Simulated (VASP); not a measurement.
Computed with r2SCAN meta-GGA, VASP's PBE PAW potentials (set 64) (plane waves; VASP).

A VASP calculation is set up with these files.

KPOINTS:
```
Automatic mesh
0
Gamma
5 5 5
0 0 0
```

INCAR:
```
SYSTEM=InAgTe2
PREC=Accurate; ENCUT=400; LREAL=.False.
LASPH=.True.
EDIFF=1E-6; NELM=100; ALGO=Normal
LMAXMIX=4; LMIXTAU=.True.
ISMEAR=0; SIGMA=0.05
METAGGA=R2SCAN
IBRION=2; NSW=60; ISIF=3
EDIFFG=-0.02
LWAVE=.False.; LCHARG=.False.
```

**POSCAR**
```
InAgTe2
1.0
 -3.2263956887   3.2263956887   6.3411869563
  3.2263956887  -3.2263956887   6.3411869563
  3.2263956887   3.2263956887  -6.3411869563
Ag In Te
2 2 4
Direct
  0.7500000000   0.2500000000   0.5000000000
  0.0000000000   0.0000000000   0.0000000000
  0.2500000000   0.7500000000   0.5000000000
  0.5000000000   0.5000000000   0.0000000000
  0.1169644644   0.1250000000   0.4919644644
  0.6330355356   0.6250000000   0.5080355356
  0.3750000000   0.8830355356   0.0080355356
  0.8750000000   0.3669644644   0.9919644644
```

POTCAR, in this order: Ag In_d Te (PBE.64 set). Program: vasp_std.

The resulting files:

OSZICAR:
```
       N       E                     dE             d eps       ncg     rms          rms(c)
DAV:   1     0.362246808318E+03    0.36225E+03   -0.27217E+04  1548   0.136E+03
DAV:   2    -0.147938316224E+03   -0.51019E+03   -0.49603E+03  1680   0.346E+02
DAV:   3    -0.205410056404E+03   -0.57472E+02   -0.56340E+02  1837   0.137E+02
DAV:   4    -0.208053811207E+03   -0.26438E+01   -0.26316E+01  1856   0.307E+01
DAV:   5    -0.208193107249E+03   -0.13930E+00   -0.13925E+00  2442   0.685E+00    0.134E+01
DAV:   6    -0.197814311088E+03    0.10379E+02   -0.12056E+01  1669   0.395E+01    0.104E+01
DAV:   7    -0.192854917197E+03    0.49594E+01   -0.18114E+00  1611   0.944E+00    0.693E+00
DAV:   8    -0.192471935840E+03    0.38298E+00   -0.11499E+00  1678   0.735E+00    0.268E+00
DAV:   9    -0.191259563256E+03    0.12124E+01   -0.18528E+00  1597   0.777E+00    0.108E+00
DAV:  10    -0.192239648586E+03   -0.98009E+00   -0.40345E-01  1595   0.362E+00    0.470E-01
DAV:  11    -0.192454352993E+03   -0.21470E+00   -0.10831E-01  1716   0.167E+00    0.455E-01
DAV:  12    -0.192479587164E+03   -0.25234E-01   -0.31751E-02  1664   0.967E-01    0.444E-01
DAV:  13    -0.192487039019E+03   -0.74519E-02   -0.75082E-03  1638   0.560E-01    0.193E-01
DAV:  14    -0.192485641048E+03    0.13980E-02   -0.15870E-02  1611   0.555E-01    0.149E-01
DAV:  15    -0.192487103207E+03   -0.14622E-02   -0.10709E-03  1690   0.214E-01    0.174E-01
DAV:  16    -0.192479780795E+03    0.73224E-02   -0.15044E-03  1620   0.254E-01    0.239E-01
DAV:  17    -0.192488903119E+03   -0.91223E-02   -0.80200E-03  1590   0.499E-01    0.130E-01
DAV:  18    -0.192489204120E+03   -0.30100E-03   -0.26678E-03  1874   0.312E-01    0.244E-01
DAV:  19    -0.192489703068E+03   -0.49895E-03   -0.26766E-04  1635   0.115E-01    0.199E-01
DAV:  20    -0.192489700646E+03    0.24214E-05   -0.80653E-06  1829   0.167E-02    0.186E-01
DAV:  21    -0.192489659276E+03    0.41371E-04   -0.70841E-06  1707   0.258E-02    0.160E-01
DAV:  22    -0.192489611008E+03    0.48268E-04   -0.22969E-06  1108   0.110E-02    0.144E-01
DAV:  23    -0.192489654339E+03   -0.43331E-04   -0.42677E-06  1482   0.948E-03    0.867E-02
DAV:  24    -0.192489824086E+03   -0.16975E-03   -0.41000E-05  1604   0.469E-02    0.278E-02
DAV:  25    -0.192489989000E+03   -0.16491E-03   -0.17006E-04  1597   0.709E-02    0.193E-02
DAV:  26    -0.192489987581E+03    0.14188E-05   -0.82033E-06  1904   0.169E-02    0.202E-02
DAV:  27    -0.192489988044E+03   -0.46275E-06   -0.21663E-07   959   0.393E-03
   1 F= -.19248999E+03 E0= -.19248999E+03  d E =-.192490E+03
       N       E                     dE             d eps       ncg     rms          rms(c)
DAV:   1    -0.193410382002E+03   -0.92039E+00   -0.22190E+01  1797   0.497E+01    0.694E+00
DAV:   2    -0.192583385133E+03    0.82700E+00   -0.23531E+00  1764   0.173E+01    0.237E+00
DAV:   3    -0.192519956693E+03    0.63428E-01   -0.32092E-01  1784   0.499E+00    0.184E+00
DAV:   4    -0.192456578153E+03    0.63379E-01   -0.20921E-01  1706   0.424E+00    0.531E-01
DAV:   5    -0.192510609966E+03   -0.54032E-01   -0.76905E-02  1580   0.192E+00    0.407E-01
DAV:   6    -0.192513787092E+03   -0.31771E-02   -0.16069E-02  1554   0.747E-01    0.295E-01
DAV:   7    -0.192517151180E+03   -0.33641E-02   -0.66804E-03  1554   0.530E-01    0.150E-01
DAV:   8    -0.192517881104E+03   -0.72992E-03   -0.38389E-03  1584   0.452E-01    0.837E-02
DAV:   9    -0.192518640266E+03   -0.75916E-03   -0.49669E-04  1667   0.141E-01    0.634E-02
DAV:  10    -0.192518731917E+03   -0.91651E-04   -0.45489E-05  1871   0.373E-02    0.419E-02
DAV:  11    -0.192518759015E+03   -0.27098E-04   -0.67440E-05  1584   0.655E-02    0.187E-02
DAV:  12    -0.192518764956E+03   -0.59406E-05   -0.24896E-05  1614   0.371E-02    0.907E-03
DAV:  13    -0.192518768838E+03   -0.38820E-05   -0.42801E-06  1498   0.133E-02    0.549E-03
DAV:  14    -0.192518767856E+03    0.98166E-06   -0.39626E-07   890   0.410E-03
   2 F= -.19251877E+03 E0= -.19251877E+03  d E =-.287798E-01
       N       E                     dE             d eps       ncg     rms          rms(c)
DAV:   1    -0.192571749100E+03   -0.52980E-01   -0.11912E+00  1797   0.110E+01    0.162E+00
DAV:   2    -0.192524203251E+03    0.47546E-01   -0.14488E-01  1727   0.453E+00    0.542E-01
DAV:   3    -0.192521566577E+03    0.26367E-02   -0.18310E-02  1797   0.111E+00    0.389E-01
DAV:   4    -0.192519314997E+03    0.22516E-02   -0.91575E-03  1684   0.864E-01    0.115E-01
DAV:   5    -0.192520475634E+03   -0.11606E-02   -0.41559E-03  1571   0.438E-01    0.119E-01
DAV:   6    -0.192521491469E+03   -0.10158E-02   -0.76260E-04  1554   0.163E-01    0.856E-02
DAV:   7    -0.192521362892E+03    0.12858E-03   -0.20047E-04  1600   0.844E-02    0.271E-02
DAV:   8    -0.192521465259E+03   -0.10237E-03   -0.27693E-04  1569   0.113E-01    0.987E-03
DAV:   9    -0.192521521952E+03   -0.56693E-04   -0.19912E-05  1727   0.262E-02    0.895E-03
DAV:  10    -0.192521526609E+03   -0.46577E-05   -0.11591E-06  1252   0.826E-03    0.697E-03
DAV:  11    -0.192521531536E+03   -0.49265E-05   -0.33484E-06  1282   0.122E-02    0.269E-03
DAV:  12    -0.192521530834E+03    0.70189E-06   -0.73183E-07   830   0.727E-03
   3 F= -.19252153E+03 E0= -.19252153E+03  d E =-.315428E-01
       N       E                     dE             d eps       ncg     rms          rms(c)
DAV:   1    -0.192524820425E+03   -0.32889E-02   -0.12400E-01  1569   0.139E+00    0.252E-01
DAV:   2    -0.192525514103E+03   -0.69368E-03   -0.57667E-03  1887   0.355E-01    0.866E-02
DAV:   3    -0.192525555744E+03   -0.41641E-04   -0.17331E-04  1934   0.852E-02    0.533E-02
DAV:   4    -0.192525534995E+03    0.20749E-04   -0.34916E-05  1857   0.450E-02    0.189E-02
DAV:   5    -0.192525538578E+03   -0.35826E-05   -0.28959E-05  1835   0.343E-02    0.924E-03
DAV:   6    -0.192525543852E+03   -0.52736E-05   -0.96012E-06  1486   0.197E-02    0.663E-03
DAV:   7    -0.192525545366E+03   -0.15142E-05   -0.20672E-06  1074   0.997E-03    0.928E-04
DAV:   8    -0.192525545861E+03   -0.49525E-06   -0.70473E-07   948   0.534E-03
   4 F= -.19252555E+03 E0= -.19252555E+03  d E =-.401503E-02
       N       E                     dE             d eps       ncg     rms          rms(c)
DAV:   1    -0.192525921857E+03   -0.37649E-03   -0.45939E-01  1578   0.268E+00    0.491E-01
DAV:   2    -0.192528506321E+03   -0.25845E-02   -0.21398E-02  1889   0.680E-01    0.167E-01
DAV:   3    -0.192528656672E+03   -0.15035E-03   -0.63525E-04  1929   0.161E-01    0.103E-01
DAV:   4    -0.192528576332E+03    0.80340E-04   -0.13177E-04  2075   0.845E-02    0.364E-02
DAV:   5    -0.192528589544E+03   -0.13212E-04   -0.10239E-04  1809   0.658E-02    0.160E-02
DAV:   6    -0.192528607816E+03   -0.18272E-04   -0.35704E-05  1611   0.379E-02    0.132E-02
DAV:   7    -0.192528615356E+03   -0.75402E-05   -0.73352E-06  1482   0.170E-02    0.367E-03
DAV:   8    -0.192528616523E+03   -0.11667E-05   -0.24260E-06  1300   0.950E-03    0.286E-03
DAV:   9    -0.192528616850E+03   -0.32681E-06   -0.92282E-07  1017   0.561E-03
   5 F= -.19252862E+03 E0= -.19252862E+03  d E =-.708602E-02
```

**OUTCAR**
```
------------------------ aborting loop because EDIFF is reached ----------------------------------------
  FORCE on cell =-STRESS in cart. coord.  units (eV):
  Direction    XX          YY          ZZ          XY          YZ          ZX
  --------------------------------------------------------------------------------------
  Total        0.0646285      0.0646285      0.0070778      0.0000000      0.0000000      0.0000000
  in kB        0.3811506      0.3811506      0.0417419      0.0000000      0.0000000      0.0000000
  external PRESSURE =       0.2680143 kB  Pullay stress =       0.0000000 kB
  volume of cell :      271.67
      direct lattice vectors                 reciprocal lattice vectors
    -3.252554239  3.252554239  6.419915290     0.000000000  0.153725338  0.077882648
     3.252554239 -3.252554239  6.419915290     0.153725338  0.000000000  0.077882648
     3.252554239  3.252554239 -6.419915290     0.153725338  0.153725338  0.000000000
 POSITION                                       TOTAL-FORCE (eV/Angst)
 -----------------------------------------------------------------------------------
      0.00000      3.25255      3.20996        -0.000000     -0.000000      0.000000
      0.00000      0.00000      0.00000        -0.000000     -0.000000      0.000000
      3.25255      0.00000      3.20996        -0.000000      0.000000     -0.000000
      0.00000      0.00000      6.41992        -0.000000      0.000000     -0.000000
      1.62628      1.60209     -1.60498        -0.000000      0.001094     -0.000000
      1.62628      1.65046      4.81494        -0.000000     -0.001094     -0.000000
      1.65046     -1.62628      8.02489        -0.001094     -0.000000     -0.000000
      1.60209      4.87883      1.60498         0.001094      0.000000     -0.000000
 -----------------------------------------------------------------------------------
    total drift:                               -0.000241     -0.000241     -0.000155
  FREE ENERGIE OF THE ION-ELECTRON SYSTEM (eV)
  ---------------------------------------------------
  free  energy   TOTEN  =      -192.5286168499 eV

  energy  without entropy=     -192.5286168499  energy(sigma->0) =     -192.52861685

 reached required accuracy - stopping structural energy minimisation
```
(Selected blocks of OUTCAR.)

### CONTCAR
```
InAgTe2
   1.00000000000000
    -3.2525542390976128    3.2525542390976128    6.4199152900245426
     3.2525542390976128   -3.2525542390976128    6.4199152900245426
     3.2525542390976128    3.2525542390976128   -6.4199152900245426
  Ag              In              Te
     2     2     4
Direct
     0.7500000000000000    0.2500000000000000    0.5000000000000000
     0.0000000000000000    0.0000000000000000    0.0000000000000000
     0.2500000000000000    0.7500000000000000    0.5000000000000000
     0.5000000000000000    0.5000000000000000    0.0000000000000000
     0.1212820820458046    0.1250000000000000    0.4962820820458047
     0.6287179179541954    0.6250000000000000    0.5037179179541954
     0.3750000000000000    0.8787179179541954    0.0037179179541954
     0.8750000000000000    0.3712820820458047    0.9962820820458046
```

File OUTCAR:
```
 val. band max:        4.1107113010   @ k =   0.0000   0.0000   0.0000

 cond. band min:       4.6490867680   @ k =   0.0000   0.0000   0.0000


 Fermi energy:         4.3433526222

 k-point     1 :       0.0000    0.0000    0.0000
  band No.  band energies     occupation
      1     -11.1995      2.00000
      2     -11.1956      2.00000
      3     -11.1956      2.00000
      4     -11.1283      2.00000
      5     -11.1123      2.00000
      6     -11.1122      2.00000
      7     -11.0503      2.00000
      8     -11.0437      2.00000
      9     -11.0417      2.00000
     10     -11.0315      2.00000
     11      -7.9741      2.00000
     12      -6.8293      2.00000
     13      -6.8293      2.00000
     14      -6.8147      2.00000
     15      -2.2035      2.00000
     16      -1.0131      2.00000
     17      -0.2808      2.00000
     18      -0.1564      2.00000
     19      -0.1354      2.00000
     20      -0.1354      2.00000
     21       0.1523      2.00000
     22       0.1922      2.00000
     23       0.2303      2.00000
     24       0.2303      2.00000
     25       0.4894      2.00000
     26       0.5061      2.00000
     27       0.6781      2.00000
     28       1.0325      2.00000
     29       1.0325      2.00000
     30       1.5258      2.00000
     31       1.8132      2.00000
     32       2.1804      2.00000
     33       2.1804      2.00000
     34       4.0247      2.00000
     35       4.0247      2.00000
     36       4.1107      2.00000
     37       4.6491      0.00000
     38       6.3085      0.00000
     39       6.4680      0.00000
     40       7.9302      0.00000
     41       7.9302      0.00000
     42       8.2224      0.00000
     43       8.4725      0.00000

 k-point     2 :       0.2000    0.0000    0.0000
  band No.  band energies     occupation
      1     -11.1996      2.00000
      2     -11.1962      2.00000
      3     -11.1917      2.00000
      4     -11.1299      2.00000
      5     -11.1171      2.00000
...
```

Energy and stress use the plane-wave basis of the starting cell. Unless said otherwise, spin-orbit coupling is left out, though it shifts the bands of the heavy elements here.

The structure was generated: InAgTe2 was put into the chalcopyrite type (I-42d), which need not be its known phase. This run relaxes it. Symmetry was kept, so distortions that lower it aren't found. The start is the result of an earlier pass.
